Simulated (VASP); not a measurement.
# AsRu (F-43m) in VASP: settings compared, part 2 of 2

VASP 6.6.1. Earlier steps stand in the parts before.

## (3) Single point, r2SCAN (20.07 Å³/atom)

This run uses another cell than the first one, of 20.07 Å³/atom.

Contents of POSCAR:

```
AsRu
1.0
    0.0000000000      2.7177816624      2.7177816624
    2.7177816624      0.0000000000      2.7177816624
    2.7177816624      2.7177816624      0.0000000000
Ru As
1 1
Direct
    0.0000000000      0.0000000000      0.0000000000
    0.2500000000      0.2500000000      0.2500000000
```

Contents of INCAR.step1:

```
SYSTEM = AsRu
PREC = Accurate
ENCUT = 550
ISMEAR = 0
SIGMA = 0.05
LREAL = .False.
LASPH = .True.
NELM = 120
NBANDS = 16
GGA = PE
ALGO = Normal
EDIFF = 1E-5
LWAVE = .True.
LCHARG = .False.
GGA_COMPAT = .False.
```

Contents of INCAR.step2:

```
SYSTEM = AsRu
PREC = Accurate
ENCUT = 550
EDIFF = 1E-6
ISMEAR = 0
SIGMA = 0.05
LREAL = .False.
LASPH = .True.
NELM = 120
ALGO = Normal
ISIF = 2
LWAVE = .False.
LCHARG = .False.
METAGGA = R2SCAN
LMIXTAU = .True.
NBANDS = 16
ISTART = 1
GGA_COMPAT = .False.
```

Contents of KPOINTS:

```
Automatic mesh
0
Gamma
  10 10 10
  0 0 0
```

Potentials or basis: VASP PAW PBE potentials, release 64 (Ru_pv, As).

Launch:

```bash
$ cat potpaw_PBE.64/Ru_pv/POTCAR potpaw_PBE.64/As/POTCAR > POTCAR
$ cp INCAR.step1 INCAR
$ mpirun -np 1 vasp_std > vasp.out
$ cp INCAR.step2 INCAR
$ mpirun -np 1 vasp_std > vasp.out
```

OUTCAR:

```text
SYSTEM = AsRu
   PREC = Accurate
   ENCUT = 550
   EDIFF = 1E-6
   ISMEAR = 0
   LREAL = .False.
   LASPH = .True.
   NELM = 120
   ISIF = 2
   METAGGA = R2SCAN
   ISTART = 1

 ion  position               nearest neighbor table
   1  0.000  0.000  0.000-   2 2.35   2 2.35   2 2.35   2 2.35
   2  0.250  0.250  0.250-   1 2.35   1 2.35   1 2.35   1 2.35

  LATTYP: Found a face centered cubic cell.
 ALAT       =     5.4355633248

  Lattice vectors:

 A1 = (   0.0000000000,   2.7177816624,   2.7177816624)
 A2 = (   2.7177816624,   0.0000000000,   2.7177816624)
 A3 = (   2.7177816624,   2.7177816624,   0.0000000000)

Analysis of symmetry for initial positions (statically):
=====================================================================
 Subroutine PRICEL returns:
 Original cell was already a primitive cell.

 Routine SETGRP: Setting up the symmetry group for a
 face centered cubic supercell.

 Subroutine GETGRP returns: Found 24 space group operations
 (whereof 24 operations were pure point group operations)
 out of a pool of 48 trial point group operations.

The static configuration has the point symmetry T_d .

Analysis of symmetry for dynamics (positions and initial velocities):
=====================================================================
 Subroutine PRICEL returns:
 Original cell was already a primitive cell.

 Routine SETGRP: Setting up the symmetry group for a
 face centered cubic supercell.

 Subroutine GETGRP returns: Found 24 space group operations
 (whereof 24 operations were pure point group operations)
 out of a pool of 48 trial point group operations.

The dynamic configuration has the point symmetry T_d .

 Subroutine INISYM returns: Found 24 space group operations
 (whereof 24 operations are pure point group operations),
 and found     1 'primitive' translations

----------------------------------------------------------------------------------------

                                     Primitive cell

  volume of cell :      40.1489

[... 103 lines left out ...]
   ISMEAR =     0;   SIGMA  =   0.05  broadening in eV -4-tet -1-fermi 0-gaus
   EFERMI_NEDOS =   21; number of points for ismear=-14 and -15
   IALGO  =     38    algorithm
   IMIX   =      4    mixing-type and parameters
     AMIX     =   0.40;   BMIX     =  1.00
     AMIX_MAG =   1.60;   BMIX_MAG =  1.00
  volume/ion in A,a.u.               =      20.07       135.47
  Fermi-wavevector in a.u.,A,eV,Ry     =   1.275758  2.410832 22.144261  1.627557
  Thomas-Fermi vector in A             =   2.408452
   LORBIT       =      0    0 simple, 1 ext, 2 COOP (PROOUT), +10 PAW based schemes
   METAGGA = R2SCAN    functional components
   LHFCALC =     F    Hartree Fock is set to
   AEXX    =    0.0000 exact exchange contribution
   IVDW    =     0    specifies the selected vdW correction
   LEPSILON=     F    determine dielectric tensor
   LRPA    =     F    only Hartree local field effects (RPA)
 non-spin polarized calculation
 Gauss-broadening in eV      SIGMA  =   0.05
  energy-cutoff  :      550.00
  volume of cell :       40.15
 maximum number of plane-waves:      1243
 NGX is ok and might be reduce to    30
   NGX = 15   NGY = 15   NGZ = 15

 number of electron      19.0000003 magnetization

 Free energy of the ion-electron system (eV)
  ---------------------------------------------------
  ext. energy  EPLUGINS =         0.00000000
  ---------------------------------------------------
  free energy    TOTEN  =       -40.03440260 eV

  energy without entropy =      -40.03334540  energy(sigma->0) =      -40.03387400

 E-fermi :   5.9581     XC(G=0): -11.3443

 val. band max:        5.9197367317   @ k =   0.4000   0.0000   0.0000
 cond. band min:       6.0321472346   @ k =   0.5000   0.4000   0.1000
 fundamental gap:      0.1124105029
 Fermi energy:         5.9581456225

 k-point     1 :       0.0000    0.0000    0.0000
  band No.  band energies     occupation
      1     -37.5936      2.00000
      2     -37.5936      2.00000
      3     -37.5936      2.00000
      4      -6.7730      2.00000
      5       1.6746      2.00000
      6       1.6746      2.00000
[... 433 lines left out ...]
      3     -37.6043      2.00000
      4      -5.5208      2.00000
      5       0.7383      2.00000
      6       2.6283      2.00000
[... 8 lines left out ...]
     15      16.0342      0.00000
     16      18.0135      0.00000

 [... further k-points ...]
[... 5 lines left out ...]
  --------------------------------------------------------------------------------------
  -------------------------------------------------------------------------------------
  Total       -0.0852766     -0.0852766     -0.0852766      0.0000000      0.0000000      0.0000000
  in kB       -3.4030391     -3.4030391     -3.4030391      0.0000000      0.0000000      0.0000000
  external PRESSURE =      -3.4030391 kB  Pullay stress =       0.0000000 kB

 VOLUME and BASIS-vectors are now :
 -----------------------------------------------------------------------------
  energy-cutoff  :      550.00
  volume of cell :       40.15
      direct lattice vectors                 reciprocal lattice vectors
     0.000000000  2.717781662  2.717781662    -0.183973572  0.183973572  0.183973572
     2.717781662  0.000000000  2.717781662     0.183973572 -0.183973572  0.183973572
     2.717781662  2.717781662  0.000000000     0.183973572  0.183973572 -0.183973572

 POSITION                                       TOTAL-FORCE (eV/Angst)
 -----------------------------------------------------------------------------------
      0.00000      0.00000      0.00000         0.000000      0.000000      0.000000
      1.35889      1.35889      1.35889        -0.000000     -0.000000     -0.000000
 -----------------------------------------------------------------------------------
    total drift:                                0.000000      0.000000      0.000000

  FREE ENERGIE OF THE ION-ELECTRON SYSTEM (eV)
  ---------------------------------------------------
  free  energy   TOTEN  =       -40.0344025951 eV

  energy  without entropy=      -40.0333454033  energy(sigma->0) =      -40.03387400
```

Wall time 2.1 min (1 thread of Intel Xeon 8481C, shared host); peak memory 0.19 GiB.

Results:

| Property | Result |
| --- | --- |
| Free energy | -40.0344 eV |
| Pressure | -0.3 GPa |
| Band gap on the k mesh | zero (an odd number of electrons rules out a gap without spin polarisation) |

Levels at points of the mesh, in eV from the Fermi level:
| k point | band 5 | band 6 | band 7 | band 8 | band 9 | band 10 | band 11 | band 12 | band 13 | band 14 |
| --- | --- | --- | --- | --- | --- | --- | --- | --- | --- | --- |
| (0.00, 0.00, 0.00) | -4.28 | -4.28 | -4.28 | -1.46 | -1.46 | 4.53 | 5.81 | 5.81 | 5.81 | 9.04 |
| (0.50, 0.00, 0.00) | -4.70 | -3.88 | -3.88 | -1.16 | -1.16 | -0.55 | 3.36 | 3.36 | 6.09 | 10.08 |
| (0.50, 0.50, 0.00) | -5.47 | -2.71 | -2.71 | -1.66 | -0.89 | -0.11 | 0.59 | 0.59 | 6.97 | 7.93 |

Caveat: the PAW data sets were made with another functional, which shifts forces and pressure a little; an odd number of electrons without spin polarisation forces a metal; a magnetic or distorted state may lie lower.

The gap in the log of VASP goes by the Fermi energy; the results here count the filled bands.